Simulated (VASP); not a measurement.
Computed with PW91 GGA, VASP's PBE PAW potentials (set 64) (plane waves; VASP 6.6.1).

VASP input:

POSCAR:
```
NbN
1
    0.0000000000     2.2115797224     2.2115797224
    2.2115797224     0.0000000000     2.2115797224
    2.2115797224     2.2115797224     0.0000000000
Nb N
1 1
Direct
  0.0000000000   0.0000000000   0.0000000000
  0.5000000000   0.5000000000   0.5000000000
```

File KPOINTS:
```
Automatic mesh
0
gamma
 16 16 16
```

INCAR:
```
# general
SYSTEM =NbN
PREC   =Accurate
ENCUT  =520
LREAL  =F
LASPH  =T

# electronic loop
EDIFF  =1E-7
NELM   =100
ALGO   =Normal
LMAXMIX=4

# smearing
ISMEAR =-5

# functional
GGA    =91

# ions
ISIF   =2

# output
LWAVE  =F
LCHARG =T
LORBIT =11
NEDOS  =601
```

POTCAR, in this order: Nb_sv N (PBE.64 set). Program: vasp_std.

The resulting files:

**OSZICAR**
```
       N       E                     dE             d eps       ncg     rms          rms(c)
DAV:   1     0.169528310235E+03    0.16953E+03   -0.10505E+04  3770   0.146E+03
DAV:   2    -0.136603177494E+02   -0.18319E+03   -0.17727E+03  4348   0.501E+02
DAV:   3    -0.235634816181E+02   -0.99032E+01   -0.96782E+01  5313   0.100E+02
DAV:   4    -0.241470186071E+02   -0.58354E+00   -0.58059E+00  5617   0.238E+01
DAV:   5    -0.241688896109E+02   -0.21871E-01   -0.21850E-01  5643   0.362E+00    0.128E+01
DAV:   6    -0.207607221778E+02    0.34082E+01   -0.16762E+01  6037   0.391E+01    0.464E+00
DAV:   7    -0.205920282561E+02    0.16869E+00   -0.95863E-01  5543   0.108E+01    0.268E+00
DAV:   8    -0.205776561764E+02    0.14372E-01   -0.18768E-01  5197   0.469E+00    0.799E-01
DAV:   9    -0.205742293847E+02    0.34268E-02   -0.33497E-02  5270   0.193E+00    0.453E-01
DAV:  10    -0.205743437362E+02   -0.11435E-03   -0.21160E-03  5796   0.577E-01    0.167E-01
DAV:  11    -0.205742380998E+02    0.10564E-03   -0.73661E-04  4888   0.275E-01    0.384E-02
DAV:  12    -0.205742354671E+02    0.26327E-05   -0.43858E-05  5010   0.790E-02    0.777E-03
DAV:  13    -0.205742356319E+02   -0.16477E-06   -0.30223E-06  6292   0.244E-02    0.711E-03
DAV:  14    -0.205742359617E+02   -0.32985E-06   -0.24466E-07  3462   0.665E-03    0.713E-04
DAV:  15    -0.205742358797E+02    0.82024E-07   -0.51407E-08  2360   0.371E-03
   1 F= -.20574236E+02 E0= -.20574236E+02  d E =0.000000E+00
```

File OUTCAR:
```
------------------------ aborting loop because EDIFF is reached ----------------------------------------
  FORCE on cell =-STRESS in cart. coord.  units (eV):
  Direction    XX          YY          ZZ          XY          YZ          ZX
  --------------------------------------------------------------------------------------
  Total       -0.0013690     -0.0013690     -0.0013690     -0.0000000      0.0000000      0.0000000
  in kB       -0.1013861     -0.1013861     -0.1013861     -0.0000000      0.0000000      0.0000000
  external PRESSURE =      -0.1013861 kB  Pullay stress =       0.0000000 kB
  volume of cell :       21.63
      direct lattice vectors                 reciprocal lattice vectors
     0.000000000  2.211579722  2.211579722    -0.226082738  0.226082738  0.226082738
     2.211579722  0.000000000  2.211579722     0.226082738 -0.226082738  0.226082738
     2.211579722  2.211579722  0.000000000     0.226082738  0.226082738 -0.226082738
  FREE ENERGIE OF THE ION-ELECTRON SYSTEM (eV)
  ---------------------------------------------------
  free  energy   TOTEN  =       -20.5742358797 eV

  energy  without entropy=      -20.5742358797  energy(sigma->0) =      -20.57423588

 total charge

# of ion       s       p       d       tot
------------------------------------------
    1        2.147   6.049   2.431  10.626
    2        1.237   2.508   0.000   3.745
--------------------------------------------------
tot          3.384   8.557   2.431  14.371
```
(Selected blocks of OUTCAR.)

**OUTCAR**
```
 val. band max:       13.7318163464   @ k =   0.3125   0.0000   0.0000

 cond. band min:      13.4918245399   @ k =   0.0000   0.0000   0.0000


 Fermi energy:        13.6227829321

 k-point     1 :       0.0000    0.0000    0.0000
  band No.  band energies     occupation
      1     -42.6337      2.00000
      2     -18.4106      2.00000
      3     -18.4106      2.00000
      4     -18.4106      2.00000
      5      -3.8077      2.00000
      6      10.3586      2.00000
      7      10.3586      2.00000
      8      10.3586      2.00000
      9      11.6785      2.00000
     10      11.6785      2.00000
     11      11.6785      2.00000
     12      13.4918      1.24467
     13      13.4918      0.24819

 k-point     2 :       0.0625    0.0000    0.0000
  band No.  band energies     occupation
      1     -42.6290      2.00000
      2     -18.4513      2.00000
      3     -18.4141      2.00000
      4     -18.4141      2.00000
      5      -3.7259      2.00000
      6       9.8932      2.00000
      7      10.0024      2.00000
      8      10.0024      2.00000
      9      11.8234      2.00000
     10      11.8234      2.00000
     11      11.9309      2.00000
     12      13.8869     -0.08901
     13      13.8869      0.00295

 k-point     3 :       0.1250    0.0000    0.0000
  band No.  band energies     occupation
      1     -42.6155      2.00000
      2     -18.5653      2.00000
      3     -18.4237      2.00000
      4     -18.4237      2.00000
      5      -3.4902      2.00000
      6       8.9757      2.00000
      7       9.3014      2.00000
      8       9.3014      2.00000
      9      12.1421      2.00000
     10      12.1421      2.00000
     11      12.3139      2.00000
     12      14.8092      0.00000
     13      14.8092      0.00000

 k-point     4 :       0.1875    0.0000    0.0000
  band No.  band energies     occupation
      1     -42.5953      2.00000
      2     -18.7318      2.00000
      3     -18.4380      2.00000
...
```

For a metal the tetrahedron method with Blöchl corrections gives inexact stress and forces.

The compound is NbN in the rock salt structure, the cubic δ form, which competes with hexagonal ones. It was relaxed first. VASP warned that the highest band is occupied, so more bands are needed.
